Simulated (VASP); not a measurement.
Level of theory: PBE GGA, VASP's PBE PAW potentials (set 64) (plane waves; VASP).

VASP input:

**INCAR**
```
LMAXMIX = 4
EDIFF = 1E-6   # SCF stop (eV)
ISMEAR = 0   # Gaussian
SIGMA = 0.05   # width (eV)
NELM = 100
LCHARG = .FALSE.
LWAVE = .FALSE.
ISIF = 2   # forces and stress, cell fixed
ALGO = Normal   # blocked Davidson
PREC = Accurate
LASPH = .TRUE.   # aspherical one-centre terms
LREAL = .FALSE.   # projection in real space or not
GGA = PE   # PBE
ENCUT = 400
SYSTEM = Mg2Ge
```

File KPOINTS:
```
Automatic mesh
0
Monkhorst-Pack
9 9 9
0 0 0
```

### POSCAR
```
Mg2Ge
1
    0.0000000000     3.1950000000     3.1950000000
    3.1950000000     0.0000000000     3.1950000000
    3.1950000000     3.1950000000     0.0000000000
Mg Ge
2 1
Direct
  0.2500000000   0.2500000000   0.2500000000
  0.7500000000   0.7500000000   0.7500000000
  0.0000000000   0.0000000000   0.0000000000
```

POTCAR, in this order: Mg Ge_d (PBE.64 set). Program: vasp_std.

The resulting files:

File OSZICAR:
```
       N       E                     dE             d eps       ncg     rms          rms(c)
DAV:   1     0.749394145793E+02    0.74939E+02   -0.79584E+03   935   0.195E+03
DAV:   2     0.531571681868E+00   -0.74408E+02   -0.72540E+02   950   0.391E+02
DAV:   3    -0.857965533305E+01   -0.91112E+01   -0.90273E+01  1145   0.951E+01
DAV:   4    -0.882991777199E+01   -0.25026E+00   -0.25021E+00  1040   0.167E+01
DAV:   5    -0.883540300135E+01   -0.54852E-02   -0.54851E-02  1210   0.262E+00    0.324E+00
DAV:   6    -0.843879732859E+01    0.39661E+00   -0.57044E-01  1090   0.425E+00    0.170E+00
DAV:   7    -0.835814600474E+01    0.80651E-01   -0.28286E-01  1130   0.372E+00    0.539E-01
DAV:   8    -0.835894336896E+01   -0.79736E-03   -0.17479E-02  1085   0.227E+00    0.125E-01
DAV:   9    -0.835885148910E+01    0.91880E-04   -0.12234E-03  1135   0.677E-01    0.255E-02
DAV:  10    -0.835887224350E+01   -0.20754E-04   -0.66900E-05  1000   0.787E-02    0.110E-02
DAV:  11    -0.835887885127E+01   -0.66078E-05   -0.13251E-05  1050   0.422E-02    0.295E-03
DAV:  12    -0.835887902313E+01   -0.17187E-06   -0.14302E-06   783   0.146E-02
   1 F= -.83588790E+01 E0= -.83588783E+01  d E =-.149549E-05
```

**OUTCAR**
```
------------------------ aborting loop because EDIFF is reached ----------------------------------------
  FORCE on cell =-STRESS in cart. coord.  units (eV):
  Direction    XX          YY          ZZ          XY          YZ          ZX
  --------------------------------------------------------------------------------------
  Total        0.1947438      0.1947438      0.1947438      0.0000000      0.0000000      0.0000000
  in kB        4.7833434      4.7833434      4.7833434      0.0000000      0.0000000      0.0000000
  external PRESSURE =       4.7833434 kB  Pullay stress =       0.0000000 kB
  volume of cell :       65.23
      direct lattice vectors                 reciprocal lattice vectors
     0.000000000  3.195000000  3.195000000    -0.156494523  0.156494523  0.156494523
     3.195000000  0.000000000  3.195000000     0.156494523 -0.156494523  0.156494523
     3.195000000  3.195000000  0.000000000     0.156494523  0.156494523 -0.156494523
  FREE ENERGIE OF THE ION-ELECTRON SYSTEM (eV)
  ---------------------------------------------------
  free  energy   TOTEN  =        -8.3588790231 eV

  energy  without entropy=       -8.3588775276  energy(sigma->0) =       -8.35887828
```
(Selected blocks of OUTCAR.)

File OUTCAR:
```
 val. band max:        3.5074811115   @ k =   0.0000   0.0000   0.0000

 cond. band min:       3.7395812527   @ k =   0.4444   0.4444   0.0000


 Fermi energy:         3.6200748752

 k-point     1 :       0.0000    0.0000    0.0000
  band No.  band energies     occupation
      1     -20.1816      2.00000
      2     -20.1816      2.00000
      3     -20.1816      2.00000
      4     -20.1637      2.00000
      5     -20.1637      2.00000
      6      -6.2258      2.00000
      7       3.5075      1.99855
      8       3.5075      1.99855
      9       3.5075      1.99855
     10       4.5322      0.00000
     11       6.3234      0.00000
     12       6.3234      0.00000
     13       6.3234      0.00000

 k-point     2 :       0.1111    0.0000    0.0000
  band No.  band energies     occupation
      1     -20.1814      2.00000
      2     -20.1813      2.00000
      3     -20.1813      2.00000
      4     -20.1635      2.00000
      5     -20.1635      2.00000
      6      -6.1236      2.00000
      7       2.3530      2.00000
      8       3.3796      2.00000
      9       3.3796      2.00000
     10       5.1214      0.00000
     11       6.5518      0.00000
     12       6.5518      0.00000
     13       6.6657      0.00000

 k-point     3 :       0.2222    0.0000    0.0000
  band No.  band energies     occupation
      1     -20.1814      2.00000
      2     -20.1809      2.00000
      3     -20.1809      2.00000
      4     -20.1633      2.00000
      5     -20.1633      2.00000
      6      -5.8327      2.00000
      7       0.8584      2.00000
      8       3.1252      2.00000
      9       3.1252      2.00000
     10       4.9772      0.00000
     11       6.7909      0.00000
     12       6.7909      0.00000
     13       7.9447      0.00000

 k-point     4 :       0.3333    0.0000    0.0000
  band No.  band energies     occupation
      1     -20.1811      2.00000
      2     -20.1805      2.00000
      3     -20.1805      2.00000
...
```

The compound is Mg2Ge in the antifluorite structure. The cell was not relaxed at this level. The run is one of a series of settings (KPOINTS 9×9×9 Monkhorst-Pack mesh against the base run), some of them coarse on purpose.
